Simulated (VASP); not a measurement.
```
Mg2Sn
1.0
    0.00000     3.40538     3.40538
    3.40538     0.00000     3.40538
    3.40538     3.40538     0.00000
Mg Sn
2 1
Direct
  0.25000   0.25000   0.25000
  0.75000   0.75000   0.75000
  0.00000   0.00000   0.00000
```

Level of theory: PBE GGA, VASP's PBE PAW potentials (set 64) (plane waves; VASP 6.6.1). Settings: 530 eV cut-off, 7×7×7 Γ-centred mesh, first-order Methfessel-Paxton smearing of 0.10 eV, potentials Mg Sn_d.

Finite-difference elastic constants of metals are sensitive to mesh and smearing; shear constants can be off by tens of GPa.

Give the elastic stiffness tensor with the ions relaxed (GPa, in the frame of the cell).

|  | xx | yy | zz | yz | xz | xy |
|---|---|---|---|---|---|---|
| xx | 65.3 | 28.1 | 28.1 | 0.0 | 0.0 | 0.0 |
| yy | 28.1 | 65.3 | 28.1 | 0.0 | 0.0 | 0.0 |
| zz | 28.1 | 28.1 | 65.3 | 0.0 | 0.0 | 0.0 |
| yz | 0.0 | 0.0 | 0.0 | 29.8 | 0.0 | 0.0 |
| xz | 0.0 | 0.0 | 0.0 | 0.0 | 29.8 | 0.0 |
| xy | 0.0 | 0.0 | 0.0 | 0.0 | 0.0 | 29.8 |

What does the run give for the Hill bulk modulus, Hill shear modulus, Young's modulus, Poisson's ratio?

The Hill bulk modulus comes out as 40.5 GPa and the Hill shear modulus comes out as 24.7 GPa. The Young's modulus is 61.5 GPa and the Poisson's ratio is 0.247.

The compound is Mg2Sn in the antifluorite structure. It was relaxed first.
